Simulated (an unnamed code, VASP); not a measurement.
# Al3GaN4: VASP beside the unnamed code

Aim: how closely do two programs agree when they are given the same cell, functional and k mesh? The cell is generated by rule, not measured, and may not be a known phase. The cell is taken from a series of runs on this material, whose earlier steps may have relaxed, scaled, displaced or heated it; both programs get it as it stands.

Program: the unnamed code. Level of theory: plane waves, with VASP 6.6.1 beside it; LDA. Results are calculated unless marked as measured.

### 1. The structure

The structure is monoclinic, space group Pm (No. 6). Conventional cell: a = 5.002 Å, b = 3.104 Å, c = 5.372 Å, α = 90.00°, β = 90.03°, γ = 90.00°. N has 3 Al at 1.88 to 1.89 Å and 1 Ga at 1.93 Å nearest. Nearest to N lie 2 Al at 1.87 to 1.88 Å and 2 Ga at 1.92 Å. Nearest to N lie 4 Al at 1.89 Å. Nearest to N lie 3 Al at 1.88 Å and 1 Ga at 1.94 Å. Nearest to Al lie 4 N at 1.88 to 1.89 Å. Al has 4 N at 1.88 to 1.89 Å nearest. Farther neighbours and most contacts between anions are not listed.

As a file:

```xyz
8
Lattice="3.1039 0.0000 0.0000 0.0000 5.3720 0.0016 0.0000 0.0014 5.0020" Properties=species:S:1:pos:R:3 pbc="T T T"
N     0.0000    1.7550    1.8828
N     1.5520    4.5123    1.8746
N     1.5520    0.8991    4.3870
N     0.0000    3.5809    4.4424
Al    0.0000    1.7834    4.9944
Al    1.5520    4.4858    4.9962
Al    1.5520    0.8997    2.4970
Ga    0.0000    3.5797    2.5028
```

### 2. The unnamed code: relaxation of cell and atoms, LDA, pair 1

The unnamed code runs on its PAW soft_1 files.

The relaxed volume is the usual yardstick between codes: in a stiff, nearly cubic crystal its relative difference is about their pressure difference at one cell divided by the bulk modulus.

input.yaml

```yaml
crystal:
  lattice:
    - [3.1039435433, 0.0, 0.0]
    - [0.0, 5.3719704005, 0.0015545562]
    - [0.0, 0.0014430626, 5.0019795727]
  atoms:
    - { symbol: "N", position: [0.0, 0.3265982727, 0.3763174323] }
    - { symbol: "N", position: [0.5, 0.8398699472, 0.3745095024] }
    - { symbol: "N", position: [0.5, 0.1671283409, 0.8770035076] }
    - { symbol: "N", position: [1.0, 0.6663460387, 0.8879145565] }
    - { symbol: Al, position: [0.0, 0.3317075091, -0.0016277632] }
    - { symbol: Al, position: [0.5, 0.8347724134, -0.0014158214] }
    - { symbol: Al, position: [0.5, 0.1673499867, 0.4991454414] }
    - { symbol: Ga, position: [1.0, 0.6662274913, 0.5001531445] }
kpoints:
  mp_grid: { grid: [8, 5, 5] }
hamiltonian:
  xc: lda
  pseudopotentials: { kind: paw, paw: { folder: soft_1 }, xc_functional: pbe }
scf:
  occupations: { method: fixed }
output:
  forces: true
  stress: true
  eigenvalues: true
relax:
  adjacent_minimum: "off"
  f_tol: 0.001
  max_steps: 60
  cell: { stress_tol: 0.01 }
```

On the command line:

```
> dft run input.yaml --threads 4 --pin off --max-ram 16384MiB --backend cpu --events-out ev --progress --plain --runs-dir out
```

Numbers of over 12 decimals in the logs are rounded to 6 here.

Output:

```text
Engine: dft, aarch64-unknown-linux-gnu
Pseudopotentials: kind: paw
Pseudopotential: N, paw, valence charge 5, recommended cutoff 420 eV (normal), soft_1/N.paw
Pseudopotential: Al, paw, valence charge 3, recommended cutoff 420 eV (normal), soft_1/Al.paw
Pseudopotential: Ga, paw, valence charge 13, recommended cutoff 420 eV (normal), soft_1/Ga.paw
Functional definition: SPW92
  exchange = slater_x
  correlation = pw_c
Crystal: 8 atoms, lattice volume = 83.404 Å³
Basis set: ecut = 420 eV, 1627 PW (Γ)
Bands: 29, of which v1, the nominal top of the filled ones, is band 21 counted from 1 (20 counted from 0)
Symmetry: 2 space group operations
Space group: Pm (ITA 6), of the structure as read, at distance tolerance 4.4e-5 Å
k-points: 65 of 200 (time reversal used)
Non-local potential: N, projectors of the file, l = 0: 2, l = 1: 2, l = 2: 1
Non-local potential: Al, projectors of the file, l = 0: 2, l = 1: 2, l = 2: 1
Non-local potential: Ga, projectors of the file, l = 0: 2, l = 1: 2, l = 2: 3, l = 3: 1
PAW form: soft (Blöchl's): semilocal exchange-correlation on the pseudo side does not see the compensation charge
PAW frozen core: N, regenerated for the run's functional, and the local potential with it (the file was generated under x = pbe(κ = 0.804, μ = 0.219515), c = pbe(β = 0.066725))
PAW frozen core: Al, regenerated for the run's functional, and the local potential with it (the file was generated under x = pbe(κ = 0.804, μ = 0.219515), c = pbe(β = 0.066725))
PAW frozen core: Ga, regenerated for the run's functional, and the local potential with it (the file was generated under x = pbe(κ = 0.804, μ = 0.219515), c = pbe(β = 0.066725))
PAW one-centre angular grid: N, 110 points (default); XC on 64 Gauss nodes
PAW one-centre angular grid: Al, 110 points (default); XC on 64 Gauss nodes
PAW one-centre angular grid: Ga, 590 points (default); XC on 64 Gauss nodes
Initial density: superposition of atomic densities (chi_scale 0.1, normalization cell, long waves kept (reshape's long-wave potential 0.14 eV rms))
Initial wavefunctions: pseudopotential atomic-orbital guess
Functional: x = slater, c = lda
SCF iter   1: F=—  HF=-6756.779135 eV  |F-HF|=—  |Δ(HF+E_count)|=         —  Δρ=1.32e-1  dr2=1.54e1  ethr=3.10e-3  ⟨swp⟩=4.6  Hψ=7107  notcnv=0  defer=376
preconditioner: auto → Resta (q_TF=auto, 2.434 Å⁻¹)  ε∞=3.7  [insulator: Δε(μ)=4.923 eV  Ē_g=16.008 eV  n_scr=20 (ndim 8)  ℏωp=26.4 eV  f_vac=0.000  ε∞_Penn≈3.7]
SCF iter   2: F=—  HF=-6752.089803 eV  |F-HF|=—  |Δ(HF+E_count)|=    4.69e0  Δρ=4.69e-2  dr2=1.10e0  ethr=3.10e-3  ⟨swp⟩=3.0  Hψ=4210  notcnv=0  defer=385
SCF iter   3: F=—  HF=-6751.728485 eV  |F-HF|=—  |Δ(HF+E_count)|=   3.61e-1  Δρ=2.16e-2  dr2=2.75e-1  ethr=2.62e-3  ⟨swp⟩=2.0  Hψ=1955  notcnv=0  defer=386
SCF iter   4: F=—  HF=-6751.633452 eV  |F-HF|=—  |Δ(HF+E_count)|=   9.50e-2  Δρ=2.21e-3  dr2=2.59e-3  ethr=6.56e-4  ⟨swp⟩=3.0  Hψ=3144  notcnv=0  defer=390
SCF iter   5: F=—  HF=-6751.635717 eV  |F-HF|=—  |Δ(HF+E_count)|=   2.27e-3  Δρ=1.93e-3  dr2=1.78e-3  ethr=6.16e-6  ⟨swp⟩=2.2  Hψ=3272  notcnv=0  defer=390
SCF iter   6: F=—  HF=-6751.634109 eV  |F-HF|=—  |Δ(HF+E_count)|=   1.61e-3  Δρ=2.19e-4  dr2=2.96e-5  ethr=4.24e-6  ⟨swp⟩=2.0  Hψ=3165  notcnv=0  defer=390
SCF iter   7: F=—  HF=-6751.634122 eV  |F-HF|=—  |Δ(HF+E_count)|=   1.30e-5  Δρ=9.96e-5  dr2=7.88e-6  ethr=7.05e-8  ⟨swp⟩=2.0  Hψ=3210  notcnv=0  defer=244
SCF iter   8: F=—  HF=-6751.634124 eV  |F-HF|=—  |Δ(HF+E_count)|=   1.71e-6  Δρ=5.63e-5  dr2=2.07e-6  ethr=1.88e-8  ⟨swp⟩=2.0  Hψ=3008  notcnv=0  defer=245
SCF iter   9: F=—  HF=-6751.634123 eV  |F-HF|=—  |Δ(HF+E_count)|=   7.18e-8  Δρ=1.07e-5  dr2=1.03e-7  ethr=4.92e-9  ⟨swp⟩=2.0  Hψ=2585  notcnv=0  defer=245
SCF iter  10: F=-6751.634123 eV  HF=-6751.634123 eV  |F-HF|=2.05e-8  |Δ(HF+E_count)|=   9.44e-9  Δρ=5.50e-6  dr2=2.61e-8  ethr=2.38e-10  ⟨swp⟩=11.3  Hψ=9475  notcnv=0
SCF 1 converged in 10 iterations: F = -6751.634123 eV  dr2 = 2.61e-8
  greatest PAW one-centre occupation: 0.996 electrons in one spin orbital (limit 2), on the Ga atom at site 7 (counted from 0), in its partial waves of l = 2
relax step   1: F+E_penalty+E_count = -6751.63412344 eV  Δ(F+E_penalty+E_count) = +0.000e0 eV  max|allowed force component| = 1.055e-3 eV/Å  Δτ_max = 0.0000 Å  P = -0.001 GPa  Ω = 83.404 Å³  (10 SCF iters, dr2 threshold 1.00e-7 eV, accepted)
[...]
relax step   2: F+E_penalty+E_count = -6751.63412387 eV  Δ(F+E_penalty+E_count) = -4.354e-7 eV  max|allowed force component| = 3.767e-4 eV/Å  Δτ_max = 0.0000 Å  P = -0.000 GPa  Ω = 83.404 Å³  energy of the carried Pulay correction = +3.591e-7 eV  (4 SCF iters, dr2 threshold 6.95e-11 eV, accepted)
[...]
relax step   3: F+E_penalty+E_count = -6751.63412387 eV  Δ(F+E_penalty+E_count) = -2.638e-11 eV  max|allowed force component| = 3.776e-4 eV/Å  Δτ_max = 0.0000 Å  P = -0.000 GPa  Ω = 83.404 Å³  stress off target by 4.10e-3 GPa  SCF on the basis re-selected at this cell (its energy is not comparable with the rows above)  (4 SCF iters)
basis re-selected at this cell: Δ(F+E_penalty+E_count) = -2.638e-11 eV, ΔP = +0.000 GPa vs the last step (what re-selecting the basis moved, of the pressure what is left beyond the Pulay correction that the steps carried, after the strain that the cell walked since its last selection, with what the two solves' SCF thresholds leave and, on support functions, any second-order correction that the steps lacked; it is no  [...]
SCF converged after 4 iterations
Free energy (F): -6751.634124 eV
Harris-Foulkes:  -6751.634124 eV  (|F-HF|=1.82e-12)
Internal energy: -6751.634124 eV  (E = F + TS)
E sigma→0 (E₀):  -6751.634124 eV
Fermi energy:    7.756511 eV
--- Per-component energies (eV) ---
  E_band       = 24.670712
  E_kinetic    = 712.676573
  E_local      = -2578.573168  (includes V_loc(G=0)·N_el)
  E_nonlocal   = 88.501607
  E_hartree    = 1385.724914
  E_xc         = -416.387714
  E_vxc        = -452.173636  (∫ρ·V_xc dr)
  E_paw        = -3733.625733  (= ΣΔE_a)
  E_vpaw       = -517.213499  (= ΣTr[D̂ρ^β])
  E_aug_tail   = 0.003053  (compensation charges beyond the density's cutoff)
  E_ewald      = -2212.169462
  E_core_change = 2.215807  (= ΣΔE_core)
  E_smearing   = -0.000000  (= −TS)
  E_closure    = -0.000000  (closes the sum)
  Σ components = -6751.634124   (vs F -6751.634124, Δ=0.00e0)
--- Forces (eV/Å), atoms counted from 1 ---
  atom   1  N      0.00000000    -0.00037749    -0.00010132
  atom   2  N      0.00000000     0.00011025    -0.00013179
  atom   3  N      0.00000000     0.00007414    -0.00017337
  atom   4  N      0.00000000     0.00005784     0.00023506
  atom   5  Al     0.00000000     0.00030200     0.00002199
  atom   6  Al     0.00000000    -0.00030092     0.00005765
  atom   7  Al     0.00000000    -0.00003641     0.00003063
  atom   8  Ga     0.00000000     0.00017160     0.00009410
  max |Σ_I F_I| component: 3.29e-5 eV/Å
--- Stress (GPa, compression-positive) ---
        0.001026       0.000000       0.000000
        0.000000       0.001973       0.000203
        0.000000       0.000202      -0.004092
  P = ⅓ Tr σ = -0.0004 GPa (-0.004 kbar)
--- Band table (eV; the first three rows and the last of 65) ---
  k-point 0: bands = [... 17 lower, 7.0004, 7.6692, 7.7471, 7.7565, 11.5260, 13.2557, 13.6939, 13.9082, ... 4 higher]
  k-point 1: bands = [... 17 lower, 6.9277, 6.9434, 7.6040, 7.6720, 12.1237, 12.8956, 13.5404, 14.0310, ... 4 higher]
  k-point 2: bands = [... 17 lower, 7.0559, 7.0601, 7.4617, 7.5174, 12.4917, 13.2756, 13.3772, 14.0955, ... 4 higher]
  k-point 64: bands = [... 17 lower, 6.2596, 6.3247, 6.6843, 6.8518, 12.6667, 12.9629, 13.6002, 13.7479, ... 4 higher]
--- Relaxed structure (2 steps of the walk, 2 accepted, 1 SCFs on fresh bases) ---
  F+E_penalty+E_count = -6751.63412387 eV   max|allowed force component| = 3.776e-4 eV/Å   (the final SCF, on the basis selected at the relaxed cell)
  cell:  # Å, volume = 83.4043 Å³
    - [3.103948, 0.0, 0.0]
    - [0.0, 5.371932, 0.00157377]
    - [0.0, 0.00146094, 5.001999]
  atoms:
    - { symbol: N, position: [0.0, 0.326593, 0.376319] }
    - { symbol: N, position: [0.500000, 0.839870, 0.374505] }
    - { symbol: N, position: [0.500000, 0.167132, 0.877007] }
    - { symbol: N, position: [1.000000, 0.666349, 0.887911] }
    - { symbol: Al, position: [0.0, 0.331713, -0.00162479] }
    - { symbol: Al, position: [0.500000, 0.834770, -0.00141834] }
    - { symbol: Al, position: [0.500000, 0.167347, 0.499149] }
    - { symbol: Ga, position: [1.000000, 0.666227, 0.500152] }
```

Wall time 13 s (4 threads of Arm Neoverse V1, shared host); peak memory 0.44 GiB.

In the SCF lines HF is the Harris–Foulkes energy and dr2 the Hartree energy of the density residual, in eV; the loop may stop once dr2 is under the threshold and the program's other checks hold. Hψ counts applications of the Hamiltonian.

(Continued in part 2 of 3.)

[Lines on the potential files, build, host, timing and source positions are cut from VASP's logs without a mark.]

[Logs are printed without paths, hosts, clocks, repeated set-up lines and the standing remarks that a program may print on its own settings, such as how far it seeks lower states.]

[Hosts, paths, dates, database ids (printed as entryN), source tags and the programs' standing remarks are cut or masked in the printed files.]

[VASP runs that did not converge can be left out without a line of their own.]
